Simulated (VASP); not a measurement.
# Mn3PbF (Pm-3m) in VASP: single point with PBE

Aim: the single point of Mn3PbF with PBE.

All numbers are computed with VASP 6.6.1; they aren't measurements. Logs are shortened: lines on timing, memory, paths and dates and some standing lists are left out, and cuts for length are marked.

## Step 1: The cell of the first run

Symmetry: Pm-3m, No. 221, cubic system. The conventional cell has a = 4.143 Å, b = 4.143 Å, c = 4.143 Å, α = 90.00°, β = 90.00°, γ = 90.00°. Mn (site symmetry 4/mmm) is surrounded by 2 F at 2.07 Å. Pb (site symmetry m-3m) has 12 Mn at 2.93 Å as nearest neighbours. F (site symmetry m-3m) is surrounded by 6 Mn at 2.07 Å.

The cell was built by a generator and needn't be a form met in nature.

## Step 2: Single point, PBE, collinear spin, typed start (species swapped into the NdCrO3 type (Pm-3m, No. 221))

Input file INCAR:

```
SYSTEM = Mn3PbF
  PREC = Accurate
  ENCUT = 520
  EDIFF = 1E-6
  ISMEAR = 0
  SIGMA = 0.1
  LREAL = .FALSE.
  LASPH = .TRUE.
  NELM = 150
  ALGO = Fast
  ISIF = 2
  LWAVE = .FALSE.
  LCHARG = .TRUE.
  ISPIN = 2
  MAGMOM = 4 4 4 0 0
  LORBIT = 11
  LMAXMIX = 4
  GGA = PE
  LELF = .TRUE.
  LVHAR = .TRUE.
  NBANDS = 42
```

Input file KPOINTS:

```
Automatic mesh
0
G
  4 4 4
  0 0 0
```

Input file POSCAR:

```
Mn3PbF
1.0
    4.1432917800      0.0000000000      0.0000000000
    0.0000000000      4.1432917800      0.0000000000
    0.0000000000      0.0000000000      4.1432917800
Mn Pb F
3 1 1
Direct
    0.5000000000      0.5000000000      0.0000000000
    0.0000000000      0.5000000000      0.5000000000
    0.5000000000      0.0000000000      0.5000000000
    0.0000000000      0.0000000000      0.0000000000
    0.5000000000      0.5000000000      0.5000000000
```

Potentials or basis: VASP PAW PBE potentials, release 64 (Mn_pv, Pb_d, F).

Run with:

```sh
$ cat potpaw_PBE.64/Mn_pv/POTCAR potpaw_PBE.64/Pb_d/POTCAR potpaw_PBE.64/F/POTCAR > POTCAR
$ mpirun -np 1 vasp_std > vasp.out
```

OUTCAR:

```text
SYSTEM = Mn3PbF
   PREC = Accurate
   ENCUT = 520
   EDIFF = 1E-6
   ISMEAR = 0
   LREAL = .FALSE.
   LASPH = .TRUE.
   NELM = 150
   ISIF = 2
   ISPIN = 2
   LORBIT = 11
   GGA = PE

 ion  position               nearest neighbor table
   1  0.500  0.500  0.000-   5 2.07   5 2.07   4 2.93   2 2.93   2 2.93   3 2.93   3 2.93   3 2.93
                             4 2.93   3 2.93   2 2.93   4 2.93   2 2.93   4 2.93
   2  0.000  0.500  0.500-   5 2.07   5 2.07   4 2.93   1 2.93   1 2.93   4 2.93   3 2.93   4 2.93
                             4 2.93   1 2.93   3 2.93   3 2.93   1 2.93   3 2.93
   3  0.500  0.000  0.500-   5 2.07   5 2.07   4 2.93   1 2.93   1 2.93   4 2.93   1 2.93   2 2.93
                             2 2.93   1 2.93   2 2.93   4 2.93   4 2.93   2 2.93
   4  0.000  0.000  0.000-   1 2.93   2 2.93   3 2.93   2 2.93   3 2.93   1 2.93   2 2.93   2 2.93
                             1 2.93   3 2.93   3 2.93   1 2.93
   5  0.500  0.500  0.500-   1 2.07   2 2.07   3 2.07   1 2.07   3 2.07   2 2.07

  LATTYP: Found a simple cubic cell.
 ALAT       =     4.1432917800

  Lattice vectors:

 A1 = (   4.1432917800,   0.0000000000,   0.0000000000)
 A2 = (   0.0000000000,   4.1432917800,   0.0000000000)
 A3 = (   0.0000000000,   0.0000000000,   4.1432917800)

Analysis of symmetry for initial positions (statically):
=====================================================================
 Subroutine PRICEL returns:
 Original cell was already a primitive cell.

 Routine SETGRP: Setting up the symmetry group for a
 simple cubic supercell.

 Subroutine GETGRP returns: Found 48 space group operations
 (whereof 48 operations were pure point group operations)
 out of a pool of 48 trial point group operations.

The static configuration has the point symmetry O_h .

Analysis of symmetry for dynamics (positions and initial velocities):
=====================================================================
 Subroutine PRICEL returns:
 Original cell was already a primitive cell.

 Routine SETGRP: Setting up the symmetry group for a
 simple cubic supercell.

 Subroutine GETGRP returns: Found 48 space group operations
 (whereof 48 operations were pure point group operations)
 out of a pool of 48 trial point group operations.

The dynamic configuration has the point symmetry O_h .

Analysis of structural, dynamic, and magnetic symmetry:
=====================================================================
 Subroutine PRICEL returns:
 Original cell was already a primitive cell.

 Routine SETGRP: Setting up the symmetry group for a
 simple cubic supercell.

 Subroutine GETGRP returns: Found 48 space group operations
 (whereof 48 operations were pure point group operations)
 out of a pool of 48 trial point group operations.

The overall configuration has the point symmetry O_h .

 Subroutine INISYM returns: Found 48 space group operations
 (whereof 48 operations are pure point group operations),
 and found     1 'primitive' translations

----------------------------------------------------------------------------------------

                                     Primitive cell

  volume of cell :      71.1273

  direct lattice vectors                    reciprocal lattice vectors
     4.143291780  0.000000000  0.000000000     0.241353989  0.000000000  0.000000000
     0.000000000  4.143291780  0.000000000     0.000000000  0.241353989  0.000000000
     0.000000000  0.000000000  4.143291780     0.000000000  0.000000000  0.241353989

  length of vectors
     4.143291780  4.143291780  4.143291780     0.241353989  0.241353989  0.241353989

  position of ions in fractional coordinates (direct lattice)
     0.500000000  0.500000000  0.000000000
     0.000000000  0.500000000  0.500000000
     0.500000000  0.000000000  0.500000000
     0.000000000  0.000000000  0.000000000
     0.500000000  0.500000000  0.500000000

  ion indices of the primitive-cell ions
   primitive index   ion index
                 1           1
                 2           2
                 3           3
                 4           4
                 5           5

[... 35 lines left out ...]
  0.500000  0.250000  0.250000     12.000000
  0.500000  0.500000  0.250000      6.000000
  0.500000  0.500000  0.500000      1.000000
   k-points           NKPTS =     10   k-points in BZ     NKDIM =     10   number of bands    NBANDS=     42
   number of dos      NEDOS =    301   number of ions     NIONS =      5
   total plane-waves  NPLWV =  32768
   dimension x,y,z NGX =    32 NGY =   32 NGZ =   32
   dimension x,y,z NGXF=    64 NGYF=   64 NGZF=   64
   ions per type =               3   1   1
   NGX,Y,Z   is equivalent  to a cutoff of  12.84, 12.84, 12.84 a.u.
   NGXF,Y,Z  is equivalent  to a cutoff of  25.68, 25.68, 25.68 a.u.
 SYSTEM =  Mn3PbF
   PREC   = accura    normal or accurate (medium, high low for compatibility)
   ISTART =      0    job   : 0-new  1-cont  2-samecut
   ICHARG =      2    charge: 1-file 2-atom 10-const
   ISPIN  =      2    spin polarized calculation?
   LNONCOLLINEAR =      F non collinear calculations
   LSORBIT =      F    spin-orbit coupling
   LASPH  =      T    aspherical Exc in radial PAW
   ENCUT  =  520.0 eV  38.22 Ry    6.18 a.u.   7.70  7.70  7.70*2*pi/ulx,y,z
   NELM   =    150;   NELMIN=  2; NELMDL= -5     # of ELM steps
   EDIFF  = 0.1E-05   stopping-criterion for ELM
   LREAL  =      F    real-space projection
   EDIFFG = 0.1E-04   stopping-criterion for IOM
   NSW    =      0    number of steps for IOM
   IBRION =     -1    ionic relax: 0-MD 1-quasi-New 2-CG
   NFREE  =      0    steps in history (QN), initial steepest desc. (CG)
   ISIF   =      2    stress and relaxation
   ISYM   =      2    0-nonsym 1-usesym 2-fastsym
   POTIM  = 0.5000    time-step for ionic-motion
   TEBEG  =    0.0;   TEEND  =   0.0 temperature during run
   PSTRESS=    0.0 pullay stress
   NELECT =      60.0000    total number of electrons
   NUPDOWN=      -1.0000    fix difference up-down
   EMIN   =  10.00;   EMAX   =-10.00  energy-range for DOS
   EFERMI =   0.00;   METHOD = LEGACY
   ISMEAR =     0;   SIGMA  =   0.10  broadening in eV -4-tet -1-fermi 0-gaus
   EFERMI_NEDOS =   21; number of points for ismear=-14 and -15
   IALGO  =     68    algorithm
   IMIX   =      4    mixing-type and parameters
     AMIX     =   0.40;   BMIX     =  1.00
     AMIX_MAG =   1.60;   BMIX_MAG =  1.00
  volume/ion in A,a.u.               =      14.23        96.00
  Fermi-wavevector in a.u.,A,eV,Ry     =   1.546844  2.923110 32.555000  2.392725
  Thomas-Fermi vector in A             =   2.652022
   LORBIT       =     11    0 simple, 1 ext, 2 COOP (PROOUT), +10 PAW based schemes
   GGA     = PE    functional components
   LHFCALC =     F    Hartree Fock is set to
   AEXX    =    0.0000 exact exchange contribution
   IVDW    =     0    specifies the selected vdW correction
   LEPSILON=     F    determine dielectric tensor
   LRPA    =     F    only Hartree local field effects (RPA)
 spin polarized calculation
 RMM-DIIS sequential band-by-band and
 Gauss-broadening in eV      SIGMA  =   0.10
  energy-cutoff  :      520.00
  volume of cell :       71.13
 maximum number of plane-waves:      1936
 NGX is ok and might be reduce to    32
   NGX = 15   NGY = 15   NGZ = 15

 number of electron      59.9999918 magnetization      11.4274608

 Free energy of the ion-electron system (eV)
  ---------------------------------------------------
  ext. energy  EPLUGINS =         0.00000000
  ---------------------------------------------------
  free energy    TOTEN  =       -31.07431491 eV

  energy without entropy =      -31.04251629  energy(sigma->0) =      -31.05841560

 E-fermi :   9.3789     XC(G=0): -12.1042

 val. band max:        9.3453659544   @ k =   0.2500   0.2500   0.2500
 cond. band min:       9.4105723770   @ k =   0.5000   0.2500   0.2500
 fundamental gap:      0.0652064225
 Fermi energy:         9.3789454732

 spin component 1

 k-point     1 :       0.0000    0.0000    0.0000
  band No.  band energies     occupation
      1     -40.3741      1.00000
      2     -40.3741      1.00000
      3     -40.3741      1.00000
      4     -40.3183      1.00000
      5     -40.3183      1.00000
      6     -40.3183      1.00000
[... 439 lines left out ...]
     41      12.7740      0.00000
     42      22.1293      0.00000
 Fermi energy:         9.3789454732

 spin component 2

 k-point     1 :       0.0000    0.0000    0.0000
  band No.  band energies     occupation
      1     -36.5844      1.00000
      2     -36.5844      1.00000
      3     -36.5844      1.00000
      4     -36.5273      1.00000
      5     -36.5273      1.00000
      6     -36.5273      1.00000
[... 439 lines left out ...]
     41      14.9156      0.00000
     42      22.1722      0.00000

------------------------ aborting loop because EDIFF is reached ----------------------------------------

  FORCE on cell =-STRESS in cart. coord.  units (eV):
  Direction    XX          YY          ZZ          XY          YZ          ZX
  --------------------------------------------------------------------------------------
  -------------------------------------------------------------------------------------
  Total        8.3117081      8.3117081      8.3117081     -0.0000000     -0.0000000      0.0000000
  in kB      187.2252039    187.2252039    187.2252039     -0.0000000     -0.0000000      0.0000000
  external PRESSURE =     187.2252039 kB  Pullay stress =       0.0000000 kB

 VOLUME and BASIS-vectors are now :
 -----------------------------------------------------------------------------
  energy-cutoff  :      520.00
  volume of cell :       71.13
      direct lattice vectors                 reciprocal lattice vectors
     4.143291780  0.000000000  0.000000000     0.241353989  0.000000000  0.000000000
     0.000000000  4.143291780  0.000000000     0.000000000  0.241353989  0.000000000
     0.000000000  0.000000000  4.143291780     0.000000000  0.000000000  0.241353989

 POSITION                                       TOTAL-FORCE (eV/Angst)
 -----------------------------------------------------------------------------------
      2.07165      2.07165      0.00000         0.000000      0.000000      0.000000
      0.00000      2.07165      2.07165         0.000000      0.000000      0.000000
      2.07165      0.00000      2.07165         0.000000      0.000000      0.000000
      0.00000      0.00000      0.00000         0.000000      0.000000      0.000000
      2.07165      2.07165      2.07165         0.000000      0.000000      0.000000
 -----------------------------------------------------------------------------------
    total drift:                                0.000000     -0.000000     -0.000000

  FREE ENERGIE OF THE ION-ELECTRON SYSTEM (eV)
  ---------------------------------------------------
  free  energy   TOTEN  =       -31.0743149099 eV

  energy  without entropy=      -31.0425162883  energy(sigma->0) =      -31.05841560

 total charge

# of ion       s       p       d       tot
------------------------------------------
    1        0.250   6.179   5.157  11.587
    2        0.250   6.179   5.157  11.587
    3        0.250   6.179   5.157  11.587
    4        1.229   1.153   9.828  12.210
    5        1.764   4.381   0.000   6.145
--------------------------------------------------
tot          3.743  24.073  25.299  53.115

 magnetization (x)

# of ion       s       p       d       tot
------------------------------------------
    1        0.033   0.024   3.557   3.614
    2        0.033   0.024   3.557   3.614
    3        0.033   0.024   3.557   3.614
    4        0.028  -0.116   0.015  -0.073
    5        0.035   0.118   0.000   0.153
--------------------------------------------------
tot          0.162   0.074  10.686  10.922
```

Wall time 40 s (1 thread of AMD EPYC 9R14 (Zen 4), shared host); peak memory 0.2 GiB.

What came out:

- Free energy: -31.0743 eV
- Pressure: 18.7 GPa
- Band gap on the k mesh: none (metal or under the smearing width)
- Net moment: 11.43 μB per cell
- Site moments: Mn +3.61; Pb -0.07; F +0.15 μB
- Valence electrons inside the program's atomic spheres: Mn 11.59; Pb 12.21; F 6.14

Caveat: the k mesh is coarse (spacing up to 0.38 Å⁻¹), so the values aren't converged; so large a pressure means that the cell lies far from this level's equilibrium, or that cutoff or potentials fall short; semilocal functionals often make such compounds metallic where correlation or magnetic order opens a gap, which also shifts bond lengths.
